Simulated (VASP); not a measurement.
Here is the system:

```yaml
crystal:
  lattice:
    - [3.43161, 0.00000, 0.00000]
    - [0.00000, 3.43161, 0.00000]
    - [0.00000, 0.00000, 3.43161]
  atoms:
    - { symbol: Mn, position: [0.00000, 0.00000, 0.00000] }
    - { symbol: Co, position: [0.50000, 0.50000, 0.00000] }
    - { symbol: Co, position: [0.00000, 0.50000, 0.50000] }
    - { symbol: Co, position: [0.50000, 0.00000, 0.50000] }
```

Method: PBEsol GGA, VASP's PBE PAW potentials (set 64) (plane waves; VASP 6.6.1). Numerical set-up: 400 eV cut-off, 10×10×10 Γ-centred mesh, tetrahedra with Blöchl corrections, potentials Mn_pv Co.

The cores are frozen, which limits the accuracy of field gradients. The run starts from antiparallel moments (2.1 μB on Mn, -0.3 μB on each Co). The field gradients belong to the state reached from there, which need not be the magnetic ground state: a ferromagnetic one with large Co moments may lie lower.

**Question.** Give the principal components of the electric field gradient (V/Å²) and the asymmetry η at each nucleus.

**Answer.** 
| atom | Vxx | Vyy | Vzz | η |
|---|---|---|---|---|
| Mn1 | 0.0 | 0.0 | 0.0 | - |
| Co2 | -3.9 | -3.9 | 7.7 | 0.00 |
| Co3 | -3.9 | -3.9 | 7.7 | 0.00 |
| Co4 | -3.9 | -3.9 | 7.7 | 0.00 |

The structure comes from a computed database's MnCo3 entry (Pm-3m); how it stands against other phases isn't given here. It was relaxed first, which changed the volume by -9 %.
